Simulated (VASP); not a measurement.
# CeSi2Ir2 (I4/mmm) in VASP: single point with r2SCAN

Aim: the single point of CeSi2Ir2 with r2SCAN.

Everything below comes from runs of VASP 6.6.1. Logs are shortened: lines on timing, memory, paths and dates and some standing lists are left out, and cuts for length are marked.

**1. The cell of the first run**

The structure is tetragonal, space group I4/mmm (No. 139). Conventional cell: a = 4.156 Å, b = 4.156 Å, c = 10.178 Å, α = 90.00°, β = 90.00°, γ = 90.00°. Within 3.3 Å of Si (site symmetry 4mm) lie 4 Ir at 2.44 Å and 1 Si at 2.54 Å and 4 Ce at 3.20 Å. Ce (site symmetry 4/mmm) has 10 Si at 3.20 to 3.82 Å and 8 Ir at 3.29 Å and 4 Ce at 4.16 Å within 4.2 Å. Within 3.3 Å of Ir (site symmetry -4m2) lie 4 Si at 2.44 Å and 4 Ir at 2.94 Å and 4 Ce at 3.29 Å.

**2. Single point, r2SCAN**

File POSCAR:

```
CeSi2Ir2
1.0
    0.0000000000      4.1558484000      0.0000000000
    4.1558484000      0.0000000000      0.0000000000
    2.0779242000      2.0779242000     -5.0892448700
Si Ce Ir
2 1 2
Direct
    0.3750000000      0.3750000000      0.2500000000
    0.6250000000      0.6250000000      0.7500000000
    0.0000000000      0.0000000000      0.0000000000
    0.7500000000      0.2500000000      0.5000000000
    0.2500000000      0.7500000000      0.5000000000
```

File INCAR.step1:

```
SYSTEM = CeSi2Ir2
PREC = Accurate
ENCUT = 520
ISMEAR = -1
SIGMA = 0.1
LREAL = .FALSE.
LASPH = .TRUE.
NELM = 100
NBANDS = 27
GGA = PE
ALGO = Normal
EDIFF = 1E-4
LWAVE = .TRUE.
LCHARG = .FALSE.
ISYM = 0
```

File INCAR.step2:

```
SYSTEM = CeSi2Ir2
PREC = Accurate
ENCUT = 520
EDIFF = 1E-6
ISMEAR = -1
SIGMA = 0.1
LREAL = .FALSE.
LASPH = .TRUE.
NELM = 100
ALGO = Normal
ISIF = 2
LWAVE = .FALSE.
LCHARG = .FALSE.
METAGGA = R2SCAN
LMIXTAU = .TRUE.
NBANDS = 27
ISTART = 1
ISYM = 0
```

File KPOINTS:

```
Automatic mesh
0
Gamma
  5 5 4
  0.5 0.5 0.5
```

Potentials or basis: VASP PAW PBE potentials, release 64 (Si, Ce, Ir).

Launch:

```
$ cat potpaw_PBE.64/Si/POTCAR potpaw_PBE.64/Ce/POTCAR potpaw_PBE.64/Ir/POTCAR > POTCAR
$ cp INCAR.step1 INCAR
$ mpirun -np 1 vasp_std > vasp.out
$ cp INCAR.step2 INCAR
$ mpirun -np 1 vasp_std > vasp.out
```

OUTCAR:

```text
SYSTEM = CeSi2Ir2
   PREC = Accurate
   ENCUT = 520
   EDIFF = 1E-6
   ISMEAR = -1
   LREAL = .FALSE.
   LASPH = .TRUE.
   NELM = 100
   ISIF = 2
   METAGGA = R2SCAN
   ISTART = 1
   ISYM = 0

 ion  position               nearest neighbor table
   1  0.375  0.375  0.250-   4 2.44   5 2.44   5 2.44   4 2.44   2 2.54
   2  0.625  0.625  0.750-   5 2.44   4 2.44   4 2.44   5 2.44   1 2.54
   3  0.000  0.000  0.000-   4 3.29   5 3.29   4 3.29   5 3.29   4 3.29   5 3.29   4 3.29   5 3.29

   4  0.750  0.250  0.500-   1 2.44   1 2.44   2 2.44   2 2.44   5 2.94   5 2.94   5 2.94   5 2.94
                             3 3.29   3 3.29   3 3.29   3 3.29
   5  0.250  0.750  0.500-   1 2.44   1 2.44   2 2.44   2 2.44   4 2.94   4 2.94   4 2.94   4 2.94
                             3 3.29   3 3.29   3 3.29   3 3.29

IMPORTANT INFORMATION: All symmetrisations will be switched off!
NOSYMM: (Re-)initialisation of all symmetry stuff for point group C_1.

----------------------------------------------------------------------------------------

                                     Primitive cell

  volume of cell :      87.8967

  direct lattice vectors                    reciprocal lattice vectors
     0.000000000  4.155848400  0.000000000     0.000000000  0.240624754  0.098246403
     4.155848400  0.000000000  0.000000000     0.240624754  0.000000000  0.098246403
     2.077924200  2.077924200 -5.089244870     0.000000000  0.000000000 -0.196492805

  length of vectors
     4.155848400  4.155848400  5.876729644     0.259908884  0.259908884  0.196492805

  position of ions in fractional coordinates (direct lattice)
     0.375000000  0.375000000  0.250000000
     0.625000000  0.625000000  0.750000000
     0.000000000  0.000000000  0.000000000
     0.750000000  0.250000000  0.500000000
     0.250000000  0.750000000  0.500000000

  ion indices of the primitive-cell ions
   primitive index   ion index
                 1           1
                 2           2
                 3           3
                 4           4
                 5           5

----------------------------------------------------------------------------------------

 KPOINTS: Automatic mesh

Automatic generation of k-mesh.
 Grid dimensions read from file:
 generate k-points for:    5    5    4

 Generating k-lattice:

  Cartesian coordinates                     Fractional coordinates (reciprocal lattice)
[... 81 lines left out ...]
   NELM   =    100;   NELMIN=  2; NELMDL=  0     # of ELM steps
   EDIFF  = 0.1E-05   stopping-criterion for ELM
   LREAL  =      F    real-space projection
   EDIFFG = 0.1E-04   stopping-criterion for IOM
   NSW    =      0    number of steps for IOM
   IBRION =     -1    ionic relax: 0-MD 1-quasi-New 2-CG
   NFREE  =      0    steps in history (QN), initial steepest desc. (CG)
   ISIF   =      2    stress and relaxation
   ISYM   =      0    0-nonsym 1-usesym 2-fastsym
   POTIM  = 0.5000    time-step for ionic-motion
   TEBEG  =    0.0;   TEEND  =   0.0 temperature during run
   PSTRESS=    0.0 pullay stress
   NELECT =      38.0000    total number of electrons
   NUPDOWN=      -1.0000    fix difference up-down
   EMIN   =  10.00;   EMAX   =-10.00  energy-range for DOS
   EFERMI =   0.00;   METHOD = LEGACY
   ISMEAR =    -1;   SIGMA  =   0.10  broadening in eV -4-tet -1-fermi 0-gaus
   EFERMI_NEDOS =   21; number of points for ismear=-14 and -15
   IALGO  =     38    algorithm
   IMIX   =      4    mixing-type and parameters
     AMIX     =   0.40;   BMIX     =  1.00
     AMIX_MAG =   1.60;   BMIX_MAG =  1.00
  volume/ion in A,a.u.               =      17.58       118.63
  Fermi-wavevector in a.u.,A,eV,Ry     =   1.237880  2.339253 20.848836  1.532346
  Thomas-Fermi vector in A             =   2.372428
   LORBIT       =      0    0 simple, 1 ext, 2 COOP (PROOUT), +10 PAW based schemes
   METAGGA = R2SCAN    functional components
   LHFCALC =     F    Hartree Fock is set to
   AEXX    =    0.0000 exact exchange contribution
   IVDW    =     0    specifies the selected vdW correction
   LEPSILON=     F    determine dielectric tensor
   LRPA    =     F    only Hartree local field effects (RPA)
 non-spin polarized calculation
  energy-cutoff  :      520.00
  volume of cell :       87.90
 maximum number of plane-waves:      2382
   NGX = 15   NGY = 15   NGZ = 21

 number of electron      38.0000003 magnetization

 Free energy of the ion-electron system (eV)
  ---------------------------------------------------
  ext. energy  EPLUGINS =         0.00000000
  ---------------------------------------------------
  free energy    TOTEN  =      -158.73195306 eV

  energy without entropy =     -158.57373686  energy(sigma->0) =     -158.65284496

 E-fermi :   9.2009     XC(G=0): -12.7101

 val. band max:        9.1769920754   @ k =  -0.1000  -0.1000   0.3750
 cond. band min:       9.2327496243   @ k =  -0.1000  -0.3000   0.3750
 fundamental gap:      0.0557575489
 Fermi energy:         9.2008894174

 k-point     1 :       0.1000    0.1000    0.1250
  band No.  band energies     occupation
      1     -26.7319      2.00000
      2      -9.1239      2.00000
      3      -9.0333      2.00000
      4      -9.0089      2.00000
      5      -2.5112      2.00000
      6       0.3793      2.00000
[... 709 lines left out ...]
     26      10.1451      0.00016
     27      10.6847      0.00000

 [... further k-points ...]

------------------------ aborting loop because EDIFF is reached ----------------------------------------

  FORCE on cell =-STRESS in cart. coord.  units (eV):
  Direction    XX          YY          ZZ          XY          YZ          ZX
  --------------------------------------------------------------------------------------
  -------------------------------------------------------------------------------------
  Total       -4.1457497     -4.1457461     -2.9649483      0.0104588      0.0106052      0.0106061
  in kB      -75.5685203    -75.5684541    -54.0449303      0.1906426      0.1933110      0.1933280
  external PRESSURE =     -68.3939683 kB  Pullay stress =       0.0000000 kB

 VOLUME and BASIS-vectors are now :
 -----------------------------------------------------------------------------
  energy-cutoff  :      520.00
  volume of cell :       87.90
      direct lattice vectors                 reciprocal lattice vectors
     0.000000000  4.155848400  0.000000000     0.000000000  0.240624754  0.098246403
     4.155848400  0.000000000  0.000000000     0.240624754  0.000000000  0.098246403
     2.077924200  2.077924200 -5.089244870     0.000000000  0.000000000 -0.196492805

 POSITION                                       TOTAL-FORCE (eV/Angst)
 -----------------------------------------------------------------------------------
      2.07792      2.07792     -1.27231        -0.004543     -0.004545     -0.025913
      4.15585      4.15585     -3.81693         0.004544      0.004542      0.025916
      0.00000      0.00000      0.00000        -0.000007      0.000007     -0.000004
      2.07792      4.15585     -2.54462         0.005124     -0.005119      0.000002
      4.15585      2.07792     -2.54462        -0.005119      0.005115     -0.000001
 -----------------------------------------------------------------------------------
    total drift:                               -0.000010      0.000008     -0.000008

  FREE ENERGIE OF THE ION-ELECTRON SYSTEM (eV)
  ---------------------------------------------------
  free  energy   TOTEN  =      -158.7319530580 eV

  energy  without entropy=     -158.5737368609  energy(sigma->0) =     -158.65284496
```

OUTCAR.step1:

```text
SYSTEM = CeSi2Ir2
   PREC = Accurate
   ENCUT = 520
   ISMEAR = -1
   LREAL = .FALSE.
   LASPH = .TRUE.
[... 939 lines left out ...]
      0.00000      0.00000      0.00000         0.000029     -0.000057      0.000039
      2.07792      4.15585     -2.54462         0.005476     -0.005433     -0.000039
      4.15585      2.07792     -2.54462        -0.005503      0.005506     -0.000024
 -----------------------------------------------------------------------------------
    total drift:                               -0.000020      0.000010     -0.000066

  FREE ENERGIE OF THE ION-ELECTRON SYSTEM (eV)
  ---------------------------------------------------
  free  energy   TOTEN  =       -39.7247401750 eV

  energy  without entropy=      -39.5222687003  energy(sigma->0) =      -39.62350444
```

It took 6.3 min on 1 thread of AMD EPYC 9R45 (Zen 5), shared host; peak memory 0.3 GiB.

What came out:

- Free energy: -158.7320 eV
- Pressure: -6.8 GPa
- Largest force: 0.027 eV/Å
- Band gap on the k mesh: zero (bands 19 and 20 overlap by 0.11 eV)

Forces in eV/Å, atoms in the order of the input:
```
Si  -0.005 -0.005 -0.026
Si   0.005  0.005  0.026
Ce   0.000  0.000  0.000
Ir   0.005 -0.005  0.000
Ir  -0.005  0.005  0.000
```

Stress tensor (GPa, compression positive):
```
-7.56  0.02  0.02
 0.02 -7.56  0.02
 0.02  0.02 -5.40
```

Levels at points of the mesh, in eV from the Fermi level:
| k point | band 15 | band 16 | band 17 | band 18 | band 19 | band 20 | band 21 | band 22 | band 23 | band 24 |
| --- | --- | --- | --- | --- | --- | --- | --- | --- | --- | --- |
| (0.10, 0.10, 0.12) | -2.20 | -1.79 | -1.72 | -1.43 | -0.80 | 0.05 | 0.13 | 0.54 | 0.60 | 0.61 |

Caveat: the cell stands under tension; the PAW data sets were made with another functional, which shifts forces and pressure a little; spin-orbit coupling is left out, which moves the levels of the heavy elements; semilocal functionals describe open f shells poorly, which spoils levels, moments and volumes.

The gap in the log of VASP goes by the Fermi energy; the results here count the filled bands.